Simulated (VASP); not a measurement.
VASP runs on CoO (space group Fm-3m) share one base input (PBE GGA, plane waves, VASP's PBE PAW potentials (set 64)) and change the settings named in each case.

**POSCAR**
```
CoO
1
    4.2600000000     2.1300000000     2.1300000000
    2.1300000000     4.2600000000     2.1300000000
    2.1300000000     2.1300000000     4.2600000000
Co O
2 2
Direct
  0.0000000000   0.0000000000   0.0000000000
  0.5000000000   0.5000000000   0.5000000000
  0.2500000000   0.2500000000   0.2500000000
  0.7500000000   0.7500000000   0.7500000000
```

### INCAR
```
# general
SYSTEM =CoO
PREC   =Accurate
ENCUT  =400   # plane-wave cut-off (eV)
LREAL  =F   # projection in real space or not
LASPH  =T   # aspherical one-centre terms

# electronic loop
EDIFF  =1E-6   # SCF stop (eV)
NELM   =100   # most electronic steps
ALGO   =Normal
LMAXMIX=4   # l cut-off of mixed one-centre charges

# smearing
ISMEAR =-1   # Fermi-Dirac
SIGMA  =0.01   # width (eV)

# functional
GGA    =PE   # PBE

# spin
ISPIN  =2   # spin-polarised
MAGMOM =3.0 -3.0 2*0.0

# ions
ISIF   =2

# output
LWAVE  =F
LCHARG =F
LORBIT =11   # lm-projected
```

**KPOINTS**
```
Automatic mesh
0
Gamma
6 6 6
0 0 0
```

POTCAR, in this order: Co O (PBE.64 set). Program: vasp_std.

```json
[
 {"change": "base run", "E(σ→0) (eV/atom)": "-6.6029", "pressure (GPa)": "-8.29", "−TS (eV)": "-0.0011"},
 {"change": "GGA = PS", "E(σ→0) (eV/atom)": "-7.0486", "pressure (GPa)": "?", "−TS (eV)": "-0.0045"},
 {"change": "KPOINTS 1×1×1 Γ-centred mesh", "E(σ→0) (eV/atom)": "-5.5179", "pressure (GPa)": "-23.24", "−TS (eV)": "0.0000"},
 {"change": "LDAU = .TRUE., LDAUJ = 0 0, LDAUL = 2 -1, LDAUTYPE = 2, LDAUU = 2.0 0", "E(σ→0) (eV/atom)": "-6.2631", "pressure (GPa)": "-4.50", "−TS (eV)": "0.0000"}
]
```

Q: Fill in the missing entry.

A: 
- GGA = PS, pressure (GPa): -19.94

Energies of different potentials or functionals have different zeros.  At 400 eV the pressure can carry a Pulay error.

Left out are runs that ran out of time, are held back, or changed the cell or the kind of run, fixed moments of cells without a moment, rows past the twelfth, gaps on odd meshes, pressures of charged cells and columns that move by less than the noise.

The structure is a typed CoO crystal (Fm-3m). The cell was not relaxed at this level. The spin order is the one that the start imposed; others were not tried in this run.
